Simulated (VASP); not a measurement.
Here is the system:

```
CoTi
1.0
    2.95947     0.00000     0.00000
    0.00000     2.95947     0.00000
    0.00000     0.00000     2.95947
Ti Co
1 1
Cartesian
  0.00000   0.00000   0.00000
  1.47973   1.47973   1.47973
```

All values below come from optB88-vdW, VASP's PBE PAW potentials (set 64) (plane waves; VASP 6.6.1). Numerical set-up: 520 eV cut-off, 14×14×14 Γ-centred mesh, tetrahedra with Blöchl corrections, potentials Ti_sv Co.

### Question
Tabulate the total density of states (states/eV per cell) against energy (eV; zero at the valence-band maximum or, without a gap, the Fermi level).

### Answer

(E (eV), DOS (states/eV)): (-9.92, 0.00); (-9.72, 0.00); (-9.42, 0.00); (-9.22, 0.00); (-9.02, 0.00); (-8.82, 0.00); (-8.51, 0.00); (-8.31, 0.00); (-8.11, 0.00); (-7.91, 0.00); (-7.61, 0.01); (-7.41, 0.06); (-7.21, 0.09); (-7.00, 0.11); (-6.70, 0.15); (-6.50, 0.17); (-6.30, 0.19); (-6.10, 0.22); (-5.80, 0.25); (-5.59, 0.28); (-5.39, 0.31); (-5.19, 0.36); (-4.89, 0.44); (-4.69, 0.53); (-4.49, 0.78); (-4.29, 1.64); (-3.98, 1.00); (-3.78, 1.12); (-3.58, 2.13); (-3.38, 3.27); (-3.08, 2.86); (-2.88, 2.11); (-2.68, 1.47); (-2.48, 6.92); (-2.17, 3.90); (-1.97, 4.68); (-1.77, 6.87); (-1.57, 4.74); (-1.27, 2.54); (-1.07, 0.72); (-0.86, 0.53); (-0.66, 0.37); (-0.36, 1.31); (-0.16, 2.66); (0.04, 3.02); (0.24, 3.36); (0.55, 3.87); (0.75, 4.54); (0.95, 3.18); (1.15, 3.30); (1.45, 2.26); (1.65, 1.68); (1.85, 1.40); (2.05, 1.34); (2.36, 1.71); (2.56, 1.20); (2.76, 0.71); (2.96, 0.49)Only 14 bands were computed, so the table stops at 2.96 eV, and its last values may be too low because higher bands are missing.
Within 2 eV below the Fermi level the largest weight inside VASP's projection spheres is Co d, then Ti d.

The compound is TiCo in the CsCl type structure. It was relaxed first. The run is not spin-polarised, so no magnetic state was tried. The electron count is odd and the run is not spin-polarised, which forces a metal.
